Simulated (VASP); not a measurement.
NaPt2I:

```xyz
4
Lattice="3.9384 -1.6977 0.0000 3.9384 1.6977 0.0000 -3.8052 0.0000 6.4731" Properties=species:S:1:pos:R:3 pbc="T T T"
Na   -1.9026    0.0000    3.2365
Pt    3.6145    0.0000    1.4761
Pt    0.4572    0.0000    4.9969
I     0.0000    0.0000    0.0000
```

The cell was built by a generator and needn't be a form met in nature.

| Item | Value |
| --- | --- |
| Program | VASP 6.6.1 |
| Task | relaxation of the atoms |
| Functional | LDA |
| Potentials or basis | VASP PAW LDA potentials, release 64 (Na_pv, Pt, I) |
| Cutoff | 520 eV |
| k mesh | 9 × 9 × 4 |
| Occupations | gaussian, width 0.05 eV |
| Spin | no spin polarisation |

At the start: pressure 29.9 GPa; volume 21.64 Å³/atom.

Where does the relaxation end?

Over 12 steps the energy falls by 950.7 meV/atom; space group C2/m (No. 12, to 0.05 Å).

Step by step:
| step | energy change (eV) | largest force (eV/Å) | pressure (GPa) |
| --- | --- | --- | --- |
| 1 | 0.0000 | 7.1144 | 29.90 |
| 2 | -2.7593 | 2.0614 | 6.09 |
| 3 | -3.0369 | 1.6215 | 2.37 |
| 4 | -3.0778 | 2.2133 | 0.25 |
| 5 | -3.1302 | 1.8425 | 0.33 |
| 6 | -3.4738 | 1.4821 | 0.15 |
| 7 | -3.7941 | 0.3225 | 1.72 |
| 8 | -3.8012 | 0.1387 | 1.14 |
| 9 | -3.8028 | 0.0313 | 1.29 |
| 10 | -3.8025 | 0.0710 | 1.38 |
| 11 | -3.8029 | 0.0119 | 1.29 |
| 12 | -3.8029 | 0.0040 | 1.26 |

Final structure:
```cif
data_structure
_symmetry_space_group_name_H-M 'P 1'
_symmetry_Int_Tables_number 1
_cell_length_a 4.2888
_cell_length_b 4.2888
_cell_length_c 7.5087
_cell_angle_alpha 117.735
_cell_angle_beta 117.735
_cell_angle_gamma 46.638
_cell_volume 86.56
loop_
_atom_site_label
_atom_site_type_symbol
_atom_site_fract_x
_atom_site_fract_y
_atom_site_fract_z
_atom_site_occupancy
Na1 Na 0.00000 0.00000 0.50000 1
Pt1 Pt 0.64460 0.64460 0.33533 1
Pt2 Pt 0.35540 0.35540 0.66467 1
I1 I 0.00000 0.00000 0.00000 1
```

Timing: the LDA relaxation behind this (4 atoms in its input) took 12 min (wall time) on one MPI rank of Intel Xeon Platinum 8488C (Sapphire Rapids). Launch command: `mpirun -np 1 vasp_std > vasp.out`. The host was shared with other jobs, which can slow a run.
